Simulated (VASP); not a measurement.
# CdHgBr3 (Pm-3m) in VASP: further runs, part 2 of 2

VASP 6.6.1. Earlier steps stand in the parts before.

## (3) Relaxation of cell and atoms, PBE (species swapped into the PrAlO3 type (Pm-3m, No. 221))

INCAR

```
  PREC = Accurate
  ENCUT = 600
  EDIFF = 1E-6
  ISMEAR = 0
  SIGMA = 0.1
  LREAL = False
  LASPH = True
  NELM = 100
  ALGO = Normal
  ISIF = 3
  LWAVE = False
  LCHARG = False
  GGA = PE
  IBRION = 2
  NSW = 100
  EDIFFG = -0.01
```

KPOINTS

```
Automatic mesh
0
Gamma
  8 8 8
```

POSCAR

```
CdHgBr3
1.0
    5.5354756939      0.0000000000      0.0000000000
    0.0000000000      5.5354756939      0.0000000000
    0.0000000000      0.0000000000      5.5354756939
Cd Hg Br
1 1 3
Direct
    0.5000000000      0.5000000000      0.5000000000
    0.0000000000      0.0000000000      0.0000000000
    0.5000000000      0.0000000000      0.0000000000
    0.0000000000      0.0000000000      0.5000000000
    0.0000000000      0.5000000000      0.0000000000
```

Potentials or basis: VASP PAW PBE potentials, release 64 (Cd, Hg, Br).

Launch:

```sh
$ cat potpaw_PBE.64/Cd/POTCAR potpaw_PBE.64/Hg/POTCAR potpaw_PBE.64/Br/POTCAR > POTCAR
$ mpirun -np 1 vasp_std > vasp.out
```

OUTCAR:

```text
PREC = Accurate
   ENCUT = 600
   EDIFF = 1E-6
   ISMEAR = 0
   LREAL = False
   LASPH = True
   NELM = 100
   ISIF = 3
   GGA = PE
   IBRION = 2
   NSW = 100
   EDIFFG = -0.01

 ion  position               nearest neighbor table
   1  0.500  0.500  0.500-
   2  0.000  0.000  0.000-   3 2.77   4 2.77   5 2.77   4 2.77   5 2.77   3 2.77
   3  0.500  0.000  0.000-   2 2.77   2 2.77
   4  0.000  0.000  0.500-   2 2.77   2 2.77
   5  0.000  0.500  0.000-   2 2.77   2 2.77

  LATTYP: Found a simple cubic cell.
 ALAT       =     5.5354756939

  Lattice vectors:

 A1 = (   5.5354756939,   0.0000000000,   0.0000000000)
 A2 = (   0.0000000000,   5.5354756939,   0.0000000000)
 A3 = (   0.0000000000,   0.0000000000,   5.5354756939)

Analysis of symmetry for initial positions (statically):
=====================================================================
 Subroutine PRICEL returns:
 Original cell was already a primitive cell.

 Routine SETGRP: Setting up the symmetry group for a
 simple cubic supercell.

 Subroutine GETGRP returns: Found 48 space group operations
 (whereof 48 operations were pure point group operations)
 out of a pool of 48 trial point group operations.

The static configuration has the point symmetry O_h .

Analysis of symmetry for dynamics (positions and initial velocities):
=====================================================================
 Subroutine PRICEL returns:
 Original cell was already a primitive cell.

 Routine SETGRP: Setting up the symmetry group for a
 simple cubic supercell.

 Subroutine GETGRP returns: Found 48 space group operations
 (whereof 48 operations were pure point group operations)
 out of a pool of 48 trial point group operations.

[... 126 lines left out ...]
     AMIX_MAG =   1.60;   BMIX_MAG =  1.00
  volume/ion in A,a.u.               =      33.92       228.92
  Fermi-wavevector in a.u.,A,eV,Ry     =   1.051939  1.987877 15.055887  1.106576
  Thomas-Fermi vector in A             =   2.187002
   LORBIT       =      0    0 simple, 1 ext, 2 COOP (PROOUT), +10 PAW based schemes
   GGA     = PE    functional components
   LHFCALC =     F    Hartree Fock is set to
   AEXX    =    0.0000 exact exchange contribution
   IVDW    =     0    specifies the selected vdW correction
   LEPSILON=     F    determine dielectric tensor
   LRPA    =     F    only Hartree local field effects (RPA)
 conjugate gradient relaxation of ions
 non-spin polarized calculation
 Gauss-broadening in eV      SIGMA  =   0.10
  energy-cutoff  :      600.00
  volume of cell :      169.62
 maximum number of plane-waves:      5698
 NGX is ok and might be reduce to    48
   NGX = 23   NGY = 23   NGZ = 23

--------------------------------------- Ionic step        1  -------------------------------------------

 number of electron      45.0000007 magnetization

 Free energy of the ion-electron system (eV)
  ---------------------------------------------------
  ext. energy  EPLUGINS =         0.00000000
  ---------------------------------------------------
  free energy    TOTEN  =        -6.59128786 eV

  energy without entropy =       -6.56979293  energy(sigma->0) =       -6.58054039

------------------------ aborting loop because EDIFF is reached ----------------------------------------

  FORCE on cell =-STRESS in cart. coord.  units (eV):
  Direction    XX          YY          ZZ          XY          YZ          ZX
  --------------------------------------------------------------------------------------
  -------------------------------------------------------------------------------------
  Total        0.2801631      0.2801631      0.2801631      0.0000000     -0.0000000      0.0000000
  in kB        2.6464076      2.6464076      2.6464076      0.0000000     -0.0000000      0.0000000
  external PRESSURE =       2.6464076 kB  Pullay stress =       0.0000000 kB
[... 65 lines left out ...]
--------------------------------------- Ionic step        3  -------------------------------------------

 number of electron      45.0000007 magnetization

 Free energy of the ion-electron system (eV)
  ---------------------------------------------------
  ext. energy  EPLUGINS =         0.00000000
  ---------------------------------------------------
  free energy    TOTEN  =        -6.59269869 eV

  energy without entropy =       -6.57091891  energy(sigma->0) =       -6.58180880

 E-fermi :  -0.2990     XC(G=0):  -8.1462

 val. band max:       -0.2991743549   @ k =   0.5000   0.5000   0.2500
 cond. band min:      -0.2962877720   @ k =   0.5000   0.5000   0.3750
 fundamental gap:      0.0028865830
 Fermi energy:        -0.2990347130

 k-point     1 :       0.0000    0.0000    0.0000
  band No.  band energies     occupation
      1     -14.5276      2.00000
      2     -14.0335      2.00000
      3     -14.0335      2.00000
      4      -7.9636      2.00000
      5      -7.9636      2.00000
      6      -7.9615      2.00000
[... 709 lines left out ...]
     26       4.2190      0.00000
     27       4.5760      0.00000

 [... further k-points ...]
[... 5 lines left out ...]
  --------------------------------------------------------------------------------------
  -------------------------------------------------------------------------------------
  Total       -0.0355785     -0.0355785     -0.0355785      0.0000000     -0.0000000      0.0000000
  in kB       -0.3321272     -0.3321272     -0.3321272      0.0000000     -0.0000000      0.0000000
  external PRESSURE =      -0.3321272 kB  Pullay stress =       0.0000000 kB
[... 20 lines left out ...]
  FREE ENERGIE OF THE ION-ELECTRON SYSTEM (eV)
  ---------------------------------------------------
  free  energy   TOTEN  =        -6.5926986898 eV

  energy  without entropy=       -6.5709189128  energy(sigma->0) =       -6.58180880

 reached required accuracy - stopping structural energy minimisation
```

OSZICAR:

```text
N       E                     dE             d eps       ncg     rms          rms(c)
DAV:   1     0.351705629606E+03    0.35171E+03   -0.21880E+04  1890   0.161E+03
DAV:   2     0.197286048450E+02   -0.33198E+03   -0.32377E+03  2312   0.344E+02
DAV:   3    -0.747348309629E+01   -0.27202E+02   -0.26937E+02  2138   0.931E+01
DAV:   4    -0.789182569993E+01   -0.41834E+00   -0.41748E+00  2186   0.117E+01
[... 21 lines left out ...]
DAV:   2    -0.659325151799E+01    0.51148E-02   -0.12282E-02  1948   0.101E+00    0.195E-01
DAV:   3    -0.659279902565E+01    0.45249E-03   -0.13733E-03  1969   0.239E-01    0.160E-01
DAV:   4    -0.659271160963E+01    0.87416E-04   -0.12749E-04  2053   0.597E-02    0.573E-02
DAV:   5    -0.659269914619E+01    0.12463E-04   -0.16594E-05  2024   0.296E-02    0.116E-02
DAV:   6    -0.659269868976E+01    0.45643E-06   -0.16504E-06  1225   0.931E-03
   3 F= -.65926987E+01 E0= -.65818088E+01  d E =-.141083E-02
```

CONTCAR:

```text
CdHgBr3
   1.00000000000000
     5.5573083619702262   -0.0000000000000000    0.0000000000000000
     0.0000000000000000    5.5573083619702262    0.0000000000000000
    -0.0000000000000000   -0.0000000000000000    5.5573083619702262
  Cd              Hg              Br
     1     1     3
Direct
     0.5000000000000000    0.5000000000000000    0.5000000000000000
     0.0000000000000000    0.0000000000000000    0.0000000000000000
     0.5000000000000000    0.0000000000000000    0.0000000000000000
     0.0000000000000000    0.0000000000000000    0.5000000000000000
     0.0000000000000000    0.5000000000000000    0.0000000000000000

  0.00000000E+00  0.00000000E+00  0.00000000E+00
  0.00000000E+00  0.00000000E+00  0.00000000E+00
  0.00000000E+00  0.00000000E+00  0.00000000E+00
  0.00000000E+00  0.00000000E+00  0.00000000E+00
  0.00000000E+00  0.00000000E+00  0.00000000E+00
```

Wall time 2.7 min (1 thread of Intel Xeon 6975P-C (Granite Rapids), shared host); peak memory 0.48 GiB.

What came out:

| Item | Value |
| --- | --- |
| Free energy | -6.5927 eV |
| Relaxed volume | 34.33 Å³/atom |
| Relaxed cell | a = 5.557 Å, b = 5.557 Å, c = 5.557 Å, α = 90.00°, β = 90.00°, γ = 90.00° |
| Space group after relaxing (to 0.05 Å) | Pm-3m (No. 221) |
| Energy gained by relaxing | 0.3 meV/atom |
| Ionic steps | 3 |
| Pressure after relaxing | 0.0 GPa |
| Band gap on the k mesh | none (metal or under the smearing width) |

The path:
| step | energy change (eV) | largest force (eV/Å) | pressure (GPa) | volume (Å³) |
| --- | --- | --- | --- | --- |
| 1 | 0.0000 | 0.0000 | 0.26 | 169.62 |
| 2 | -0.0014 | 0.0000 | 0.07 | 170.99 |
| 3 | -0.0014 | 0.0000 | -0.03 | 171.63 |

Final structure:
```xyz
5
Lattice="5.5573 0.0000 0.0000 0.0000 5.5573 0.0000 0.0000 0.0000 5.5573" Properties=species:S:1:pos:R:3 pbc="T T T"
Cd    2.7787    2.7787    2.7787
Hg    0.0000    0.0000    0.0000
Br    2.7787    0.0000    0.0000
Br    0.0000    0.0000    2.7787
Br    0.0000    2.7787    0.0000
```

Levels at points of the mesh, in eV from the Fermi level:
| k point | band 19 | band 20 | band 21 | band 22 | band 23 | band 24 | band 25 | band 26 |
| --- | --- | --- | --- | --- | --- | --- | --- | --- |
| (0.00, 0.00, 0.00) | -1.32 | -1.29 | -1.22 | -1.22 | -1.22 | -1.02 | 5.78 | 5.78 |
| (0.50, 0.00, 0.00) | -1.45 | -1.44 | -1.21 | -1.21 | 0.24 | 2.29 | 3.58 | 5.08 |
| (0.50, 0.50, 0.00) | -1.37 | -1.37 | -0.70 | 0.00 | 0.16 | 3.72 | 4.45 | 4.59 |
| (0.50, 0.50, 0.50) | -0.70 | -0.70 | -0.70 | 0.00 | 0.00 | 4.94 | 4.94 | 4.94 |

Caveat: an odd number of electrons without spin polarisation forces a metal; a magnetic or distorted state may lie lower.

## (4) Single point, PBE (species swapped into the PrAlO3 type (Pm-3m, No. 221))

INCAR

```
SYSTEM = CdHgBr3
PREC = Accurate ; ENCUT = 520
EDIFF = 1E-6 ; ISMEAR = 0
SIGMA = 0.1 ; LREAL = .FALSE.
LASPH = .TRUE. ; NELM = 80
ALGO = Normal ; ISIF = 2
LWAVE = .FALSE. ; LCHARG = .FALSE.
GGA = PE ; NBANDS = 30
```

KPOINTS

```
Automatic mesh
0
G
  4 4 4
  0 0 0
```

POSCAR is that of step 3.

Launch:

```sh
$ cat potpaw_PBE.64/Cd/POTCAR potpaw_PBE.64/Hg/POTCAR potpaw_PBE.64/Br/POTCAR > POTCAR
$ mpirun -np 1 vasp_std > vasp.out
```

It took 32 s on 1 thread of Intel Xeon 6975P-C (Granite Rapids), shared host; peak memory 0.28 GiB.

It converged, with:

```yaml
Free_energy: -6.5988 eV
Pressure: 0.2 GPa
Band_gap_on_the_k_mesh: none (metal or under the smearing width)
```

Levels at points of the mesh, in eV from the Fermi level:
| k point | band 20 | band 21 | band 22 | band 23 | band 24 | band 25 | band 26 | band 27 |
| --- | --- | --- | --- | --- | --- | --- | --- | --- |
| (0.00, 0.00, 0.00) | -1.37 | -1.29 | -1.29 | -1.29 | -0.99 | 5.83 | 5.83 | 5.83 |
| (0.50, 0.00, 0.00) | -1.51 | -1.27 | -1.27 | 0.28 | 2.27 | 3.59 | 5.11 | 5.11 |
| (0.50, 0.50, 0.00) | -1.43 | -0.75 | -0.06 | 0.21 | 3.72 | 4.46 | 4.62 | 4.62 |
| (0.50, 0.50, 0.50) | -0.75 | -0.75 | -0.05 | -0.05 | 4.88 | 4.88 | 4.88 | 5.06 |

Caveat: an odd number of electrons without spin polarisation forces a metal; a magnetic or distorted state may lie lower. Spin-orbit coupling is left out, which matters for the levels of Hg.

## (5) Summary

```tsv
task	cell	k mesh	cutoff (eV)	gap on the mesh (eV)	pressure (GPa)
single point	species swapped into the PrAlO3 type (Pm-3m, No. 221)	8 × 8 × 8	520	none	0.1
relaxation of cell and atoms	relaxed from: species swapped into the PrAlO3 type (Pm-3m, No. 221)	8 × 8 × 8	600	none	0.0
single point	species swapped into the PrAlO3 type (Pm-3m, No. 221)	4 × 4 × 4	520	none	0.2
```

Alike in all rows: level PBE; potentials or basis VASP PAW PBE potentials, release 64 (Cd, Hg, Br); no spin polarisation; smearing gaussian 0.1 eV.

Caveats: an odd number of electrons without spin polarisation forces a metal; a magnetic or distorted state may lie lower.

Absolute energies hang on the potentials; compare differences alone.
